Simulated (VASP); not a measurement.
OSZICAR of a VASP run on WS2:

### OSZICAR
```
       N       E                     dE             d eps       ncg     rms          rms(c)
DAV:   1    -0.711187452922E+02   -0.71119E+02   -0.78005E-07   296   0.397E-03    0.275E-03
DAV:   2    -0.711187452017E+02    0.90519E-07   -0.20525E-07   280   0.285E-03    0.505E-04
DAV:   3    -0.711187452072E+02   -0.54670E-08   -0.43089E-08   272   0.927E-04    0.414E-04
DAV:   4    -0.711187452099E+02   -0.27094E-08   -0.13605E-08   256   0.528E-04
   1 F= -.73930931E+02 E0= -.73930931E+02  d E =-.189942E-12
```

Which electronic solver shows in the log?

It is blocked Davidson (ALGO = Normal, or the opening steps of other solvers). The INCAR had ALGO = Normal.

Can the final energy be trusted as converged?

The run converged. It stopped with EDIFF = 1E-6, NELM = 100 (PBE GGA with D3 dispersion (Becke-Johnson damping), plane waves, VASP's PBE PAW potentials (set 64)).

The cell is a thin slab with vacuum, built from WS2 (2H layered).
